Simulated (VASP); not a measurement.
These are PBEsol GGA, VASP's PBE PAW potentials (set 64) (plane waves; VASP 6.6.1) values and carry that method's errors.

VASP input:

### INCAR
```
ALGO = Normal
EDIFF = 1E-6
EDIFFG = -0.02
ENCUT = 500
GGA = PS
IBRION = 2
ISIF = 3
ISMEAR = 1
LASPH = .TRUE.
LCHARG = .FALSE.
LMAXMIX = 4
LREAL = .FALSE.
LWAVE = .FALSE.
NELM = 100
NSW = 40
PREC = Accurate
PSTRESS = 100
SIGMA = 0.1
SYSTEM = MoSi2
```

KPOINTS:
```
Automatic mesh
0
Gamma
14 14 14
0 0 0
```

**POSCAR**
```
MoSi2
1
   -1.5732902151     1.5732902151     3.8625980236
    1.5732902151    -1.5732902151     3.8625980236
    1.5732902151     1.5732902151    -3.8625980236
Si Mo
2 1
Direct
  0.6652014842   0.6652014842   0.0000000000
  0.3347985158   0.3347985158   1.0000000000
  0.0000000000   0.0000000000   0.0000000000
```

POTCAR, in this order: Si Mo_sv (PBE.64 set). Program: vasp_std.

Task: Estimate the energy per atom (σ→0), band gap (on the k-mesh).

Result: 
| Quantity | Result |
|---|---|
| energy per atom (σ→0) | -805.0 kJ/mol-atom |
| band gap (on the k-mesh) | none (metal, semimetal or under 0.01 eV) |

**OSZICAR**
```
...
   2 F= -.22642989E+02 E0= -.22642945E+02  d E =-.181295E-03
       N       E                     dE             d eps       ncg     rms          rms(c)
DAV:   1    -0.250306454884E+02    0.13849E-03   -0.25246E-03  7887   0.486E-01    0.526E-02
DAV:   2    -0.250305988520E+02    0.46636E-04   -0.11807E-04  9119   0.898E-02    0.226E-02
DAV:   3    -0.250305875923E+02    0.11260E-04   -0.26378E-05  9126   0.408E-02    0.101E-02
DAV:   4    -0.250305861795E+02    0.14127E-05   -0.45455E-06  7370   0.179E-02    0.237E-03
DAV:   5    -0.250305862288E+02   -0.49249E-07   -0.27729E-07  3884   0.442E-03
   3 F= -.22643024E+02 E0= -.22642972E+02  d E =-.216374E-03
```

The compound is MoSi2 in the MoSi2 type structure. This run relaxes it under an external pressure of 10 GPa, from a cell already close to relaxed at that pressure. F and E0 in the OSZICAR include the pressure–volume term; the energy per atom in the table doesn't. Symmetry was kept, so distortions that lower it aren't found.
